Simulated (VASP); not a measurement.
# ZrSn2 (I4/mmm) in VASP: single point with PBE

Aim: the single point of ZrSn2 with PBE.

Everything below comes from runs of VASP 6.6.1. Logs are shortened: lines on timing, memory, paths and dates and some standing lists are left out, and cuts for length are marked.

## (1) Starting point

Symmetry: I4/mmm, No. 139, tetragonal system. The conventional cell has a = 5.175 Å, b = 5.175 Å, c = 6.327 Å, α = 90.00°, β = 90.00°, γ = 90.00°. Zr (site symmetry 4/mmm) has 8 Sn at 3.03 Å as nearest neighbours. Sn (site symmetry -4m2) is surrounded by 4 Zr at 3.03 Å and 2 Sn at 3.16 Å.

The cell was built by a generator and needn't be a form met in nature.

## (2) Single point, PBE

File INCAR:

```
SYSTEM = ZrSn2
ALGO     = Fast           ! electronic algorithm
EDIFF    = 1E-7           ! SCF threshold, eV
ENCUT    = 520            ! plane-wave cutoff, eV
GGA      = PE             ! functional
ISIF     = 2              ! what is computed and relaxed
ISMEAR   = 0              ! smearing method
LASPH    = .True.         ! aspherical terms in the spheres
LCHARG   = .False.        ! write CHGCAR
LREAL    = .False.        ! projectors in reciprocal space
LWAVE    = .False.        ! write WAVECAR
NBANDS   = 27             ! bands
NELM     = 100            ! most SCF steps
PREC     = Accurate       ! precision mode
SIGMA    = 0.1            ! smearing width, eV
```

File KPOINTS:

```
k-points
0
Gamma
  12 12 12
  0 0 0
```

File POSCAR:

```
ZrSn2
1.0
   -2.5875961996      2.5875961996      3.1637153022
    2.5875961996     -2.5875961996      3.1637153022
    2.5875961996      2.5875961996     -3.1637153022
Zr Sn
1 2
Direct
    0.0000000000      0.0000000000      0.0000000000
    0.7500000000      0.2500000000      0.5000000000
    0.2500000000      0.7500000000      0.5000000000
```

Potentials or basis: VASP PAW PBE potentials, release 64 (Zr_sv, Sn_d).

The run is started by

```
$ cat potpaw_PBE.64/Zr_sv/POTCAR potpaw_PBE.64/Sn_d/POTCAR > POTCAR
$ mpirun -np 1 vasp_std > vasp.out
```

OUTCAR:

```text
SYSTEM = ZrSn2
   EDIFF = 1E-7
   ENCUT = 520
   GGA = PE
   ISIF = 2
   ISMEAR = 0
   LASPH = .True.
   LREAL = .False.
   NELM = 100
   PREC = Accurate

 ion  position               nearest neighbor table
   1  0.000  0.000  0.000-   2 3.03   3 3.03   2 3.03   3 3.03   2 3.03   3 3.03   2 3.03   3 3.03

   2  0.750  0.250  0.500-   1 3.03   1 3.03   1 3.03   1 3.03   3 3.16   3 3.16   3 3.66   3 3.66
                             3 3.66   3 3.66
   3  0.250  0.750  0.500-   1 3.03   1 3.03   1 3.03   1 3.03   2 3.16   2 3.16   2 3.66   2 3.66
                             2 3.66   2 3.66

  LATTYP: Found a body centered tetragonal cell.
 ALAT       =     5.1751923992
 C/A-ratio  =     1.2226464480

  Lattice vectors:

 A1 = (  -2.5875961996,   2.5875961996,   3.1637153022)
 A2 = (   2.5875961996,  -2.5875961996,   3.1637153022)
 A3 = (   2.5875961996,   2.5875961996,  -3.1637153022)

Analysis of symmetry for initial positions (statically):
=====================================================================
 Subroutine PRICEL returns:
 Original cell was already a primitive cell.

 Routine SETGRP: Setting up the symmetry group for a
 body centered tetragonal supercell.

 Subroutine GETGRP returns: Found 16 space group operations
 (whereof 16 operations were pure point group operations)
 out of a pool of 16 trial point group operations.

The static configuration has the point symmetry D_4h.

Analysis of symmetry for dynamics (positions and initial velocities):
=====================================================================
 Subroutine PRICEL returns:
 Original cell was already a primitive cell.

 Routine SETGRP: Setting up the symmetry group for a
 body centered tetragonal supercell.

 Subroutine GETGRP returns: Found 16 space group operations
 (whereof 16 operations were pure point group operations)
 out of a pool of 16 trial point group operations.

The dynamic configuration has the point symmetry D_4h.

 Subroutine INISYM returns: Found 16 space group operations
 (whereof 16 operations are pure point group operations),
 and found     1 'primitive' translations

----------------------------------------------------------------------------------------

                                     Primitive cell

  volume of cell :      84.7326

  direct lattice vectors                    reciprocal lattice vectors
    -2.587596200  2.587596200  3.163715302     0.000000000  0.193229531  0.158042034
     2.587596200 -2.587596200  3.163715302     0.193229531  0.000000000  0.158042034
     2.587596200  2.587596200 -3.163715302     0.193229531  0.193229531  0.000000000

  length of vectors
     4.837396273  4.837396273  4.837396273     0.249629598  0.249629598  0.273267823

  position of ions in fractional coordinates (direct lattice)
     0.000000000  0.000000000  0.000000000
     0.750000000  0.250000000  0.500000000
     0.250000000  0.750000000  0.500000000

  ion indices of the primitive-cell ions
   primitive index   ion index
                 1           1
                 2           2
                 3           3

----------------------------------------------------------------------------------------

 KPOINTS: k-points

Automatic generation of k-mesh.
 Grid dimensions read from file:
 generate k-points for:   12   12   12

 Generating k-lattice:

  Cartesian coordinates                     Fractional coordinates (reciprocal lattice)
     0.000000000  0.016102461  0.013170169     0.083333333  0.000000000 -0.000000000
     0.016102461  0.000000000  0.013170169     0.000000000  0.083333333 -0.000000000
     0.016102461  0.016102461  0.000000000     0.000000000  0.000000000  0.083333333

  Length of vectors
     0.020802466  0.020802466  0.022772319

  Shift w.r.t. Gamma in fractional coordinates (k-lattice)
     0.000000000  0.000000000  0.000000000

 Subroutine IBZKPT returns following result:
 ===========================================

 Found    163 irreducible k-points:

 Following reciprocal coordinates:
            Coordinates               Weight
  0.000000  0.000000  0.000000      1.000000
  0.083333 -0.000000  0.000000      8.000000
  0.166667 -0.000000  0.000000      8.000000
  0.250000  0.000000 -0.000000      8.000000
  0.333333 -0.000000  0.000000      8.000000
  0.416667  0.000000 -0.000000      8.000000
[... 16 lines left out ...]
  0.500000  0.166667  0.000000     16.000000
 -0.416667  0.166667  0.000000     16.000000
 [... further k-points ...]
   k-points           NKPTS =    163   k-points in BZ     NKDIM =    163   number of bands    NBANDS=     27
   number of dos      NEDOS =    301   number of ions     NIONS =      3
   total plane-waves  NPLWV =  46656
   dimension x,y,z NGX =    36 NGY =   36 NGZ =   36
   dimension x,y,z NGXF=    72 NGYF=   72 NGZF=   72
   ions per type =               1   2
   NGX,Y,Z   is equivalent  to a cutoff of  12.37, 12.37, 12.37 a.u.
   NGXF,Y,Z  is equivalent  to a cutoff of  24.74, 24.74, 24.74 a.u.
 SYSTEM =  ZrSn2
   PREC   = accura    normal or accurate (medium, high low for compatibility)
   ISTART =      0    job   : 0-new  1-cont  2-samecut
   ICHARG =      2    charge: 1-file 2-atom 10-const
   ISPIN  =      1    spin polarized calculation?
   LNONCOLLINEAR =      F non collinear calculations
   LSORBIT =      F    spin-orbit coupling
   LASPH  =      T    aspherical Exc in radial PAW
   ENCUT  =  520.0 eV  38.22 Ry    6.18 a.u.   8.99  8.99  8.99*2*pi/ulx,y,z
   NELM   =    100;   NELMIN=  2; NELMDL= -5     # of ELM steps
   EDIFF  = 0.1E-06   stopping-criterion for ELM
   LREAL  =      F    real-space projection
   EDIFFG = 0.1E-05   stopping-criterion for IOM
   NSW    =      0    number of steps for IOM
   IBRION =     -1    ionic relax: 0-MD 1-quasi-New 2-CG
   NFREE  =      0    steps in history (QN), initial steepest desc. (CG)
   ISIF   =      2    stress and relaxation
   ISYM   =      2    0-nonsym 1-usesym 2-fastsym
   POTIM  = 0.5000    time-step for ionic-motion
   TEBEG  =    0.0;   TEEND  =   0.0 temperature during run
   PSTRESS=    0.0 pullay stress
   NELECT =      40.0000    total number of electrons
   NUPDOWN=      -1.0000    fix difference up-down
   EMIN   =  10.00;   EMAX   =-10.00  energy-range for DOS
   EFERMI =   0.00;   METHOD = LEGACY
   ISMEAR =     0;   SIGMA  =   0.10  broadening in eV -4-tet -1-fermi 0-gaus
   EFERMI_NEDOS =   21; number of points for ismear=-14 and -15
   IALGO  =     68    algorithm
   IMIX   =      4    mixing-type and parameters
     AMIX     =   0.40;   BMIX     =  1.00
     AMIX_MAG =   1.60;   BMIX_MAG =  1.00
  volume/ion in A,a.u.               =      28.24       190.60
  Fermi-wavevector in a.u.,A,eV,Ry     =   1.274710  2.408852 22.107907  1.624885
  Thomas-Fermi vector in A             =   2.407463
   LORBIT       =      0    0 simple, 1 ext, 2 COOP (PROOUT), +10 PAW based schemes
   GGA     = PE    functional components
   LHFCALC =     F    Hartree Fock is set to
   AEXX    =    0.0000 exact exchange contribution
   IVDW    =     0    specifies the selected vdW correction
   LEPSILON=     F    determine dielectric tensor
   LRPA    =     F    only Hartree local field effects (RPA)
 non-spin polarized calculation
 RMM-DIIS sequential band-by-band and
 Gauss-broadening in eV      SIGMA  =   0.10
  energy-cutoff  :      520.00
  volume of cell :       84.73
 maximum number of plane-waves:      2328
   NGX = 17   NGY = 17   NGZ = 17

 number of electron      39.9999995 magnetization

 Free energy of the ion-electron system (eV)
  ---------------------------------------------------
  ext. energy  EPLUGINS =         0.00000000
  ---------------------------------------------------
  free energy    TOTEN  =       -16.06555993 eV

  energy without entropy =      -16.05293940  energy(sigma->0) =      -16.05924966

 E-fermi :   7.3128     XC(G=0):  -9.9780

 val. band max:        7.3075817396   @ k =   0.1667   0.0833   0.0833
 cond. band min:       7.3145629705   @ k =   0.0833  -0.0000   0.0000
 fundamental gap:      0.0069812308
 Fermi energy:         7.3127605316

 k-point     1 :       0.0000    0.0000    0.0000
  band No.  band energies     occupation
      1     -42.1841      2.00000
      2     -20.3032      2.00000
      3     -20.2044      2.00000
      4     -20.2044      2.00000
      5     -14.0285      2.00000
      6     -13.9151      2.00000
[... 19 lines left out ...]
     26      11.8971      0.00000
     27      12.4665      0.00000

 k-point     2 :       0.0833   -0.0000    0.0000
  band No.  band energies     occupation
      1     -42.1840      2.00000
      2     -20.3033      2.00000
      3     -20.2046      2.00000
      4     -20.2045      2.00000
      5     -14.0235      2.00000
      6     -13.9151      2.00000
[... 19 lines left out ...]
     26      11.5108      0.00000
     27      12.2822      0.00000

 k-point     3 :       0.1667   -0.0000    0.0000
  band No.  band energies     occupation
      1     -42.1840      2.00000
      2     -20.3037      2.00000
      3     -20.2053      2.00000
      4     -20.2048      2.00000
      5     -14.0087      2.00000
      6     -13.9143      2.00000
[... 19 lines left out ...]
     26      11.4438      0.00000
     27      12.0843      0.00000

 k-point     4 :       0.2500    0.0000   -0.0000
  band No.  band energies     occupation
      1     -42.1839      2.00000
      2     -20.3042      2.00000
      3     -20.2063      2.00000
      4     -20.2051      2.00000
      5     -13.9852      2.00000
      6     -13.9110      2.00000
[... 19 lines left out ...]
     26      11.6763      0.00000
     27      12.0703      0.00000

 k-point     5 :       0.3333   -0.0000    0.0000
  band No.  band energies     occupation
      1     -42.1838      2.00000
      2     -20.3048      2.00000
      3     -20.2072      2.00000
      4     -20.2055      2.00000
      5     -13.9544      2.00000
      6     -13.9041      2.00000
[... 19 lines left out ...]
     26      12.0186      0.00000
     27      12.1511      0.00000

 k-point     6 :       0.4167    0.0000   -0.0000
  band No.  band energies     occupation
      1     -42.1837      2.00000
      2     -20.3052      2.00000
      3     -20.2079      2.00000
      4     -20.2058      2.00000
      5     -13.9186      2.00000
      6     -13.8933      2.00000
[... 444 lines left out ...]
      1     -42.1837      2.00000
      2     -20.3053      2.00000
      3     -20.2076      2.00000
      4     -20.2065      2.00000
      5     -13.8922      2.00000
      6     -13.8852      2.00000
[... 19 lines left out ...]
     26      12.0408      0.00000
     27      12.1322      0.00000

 k-point    22 :       0.4167    0.1667   -0.0000
  band No.  band energies     occupation
      1     -42.1837      2.00000
      2     -20.3051      2.00000
      3     -20.2083      2.00000
      4     -20.2064      2.00000
      5     -13.9121      2.00000
      6     -13.8917      2.00000
[... 19 lines left out ...]
     26      12.1501      0.00000
     27      12.2291      0.00000

 k-point    23 :       0.5000    0.1667    0.0000
  band No.  band energies     occupation
      1     -42.1837      2.00000
      2     -20.3047      2.00000
      3     -20.2087      2.00000
      4     -20.2060      2.00000
      5     -13.9473      2.00000
      6     -13.9057      2.00000
[... 19 lines left out ...]
     26      12.2082      0.00000
     27      12.3248      0.00000

 k-point    24 :      -0.4167    0.1667    0.0000
  band No.  band energies     occupation
      1     -42.1837      2.00000
      2     -20.3042      2.00000
      3     -20.2087      2.00000
      4     -20.2054      2.00000
      5     -13.9778      2.00000
      6     -13.9163      2.00000
[... 19 lines left out ...]
     26      12.1923      0.00000
     27      12.4156      0.00000

 [... further k-points ...]

------------------------ aborting loop because EDIFF is reached ----------------------------------------

  FORCE on cell =-STRESS in cart. coord.  units (eV):
  Direction    XX          YY          ZZ          XY          YZ          ZX
  --------------------------------------------------------------------------------------
  -------------------------------------------------------------------------------------
  Total        0.0040457      0.0040457     -0.0398873      0.0000000      0.0000000      0.0000000
  in kB        0.0764987      0.0764987     -0.7542152      0.0000000      0.0000000      0.0000000
  external PRESSURE =      -0.2004059 kB  Pullay stress =       0.0000000 kB

 VOLUME and BASIS-vectors are now :
 -----------------------------------------------------------------------------
  energy-cutoff  :      520.00
  volume of cell :       84.73
      direct lattice vectors                 reciprocal lattice vectors
    -2.587596200  2.587596200  3.163715302     0.000000000  0.193229531  0.158042034
     2.587596200 -2.587596200  3.163715302     0.193229531  0.000000000  0.158042034
     2.587596200  2.587596200 -3.163715302     0.193229531  0.193229531  0.000000000

 POSITION                                       TOTAL-FORCE (eV/Angst)
 -----------------------------------------------------------------------------------
      0.00000      0.00000      0.00000        -0.000000     -0.000000      0.000000
      0.00000      2.58760      1.58186         0.000000      0.000000     -0.000000
      2.58760      0.00000      1.58186        -0.000000     -0.000000      0.000000
 -----------------------------------------------------------------------------------
    total drift:                               -0.000000      0.000000     -0.000000

  FREE ENERGIE OF THE ION-ELECTRON SYSTEM (eV)
  ---------------------------------------------------
  free  energy   TOTEN  =       -16.0655599256 eV

  energy  without entropy=      -16.0529393999  energy(sigma->0) =      -16.05924966
```

Wall time 12 min (1 thread of Intel Xeon Platinum 8488C (Sapphire Rapids), shared host); peak memory 0.46 GiB.

Results:

```
Free energy            : -16.0656 eV
Pressure               : 0.0 GPa
Band gap on the k mesh : none (metal or under the smearing width)
```
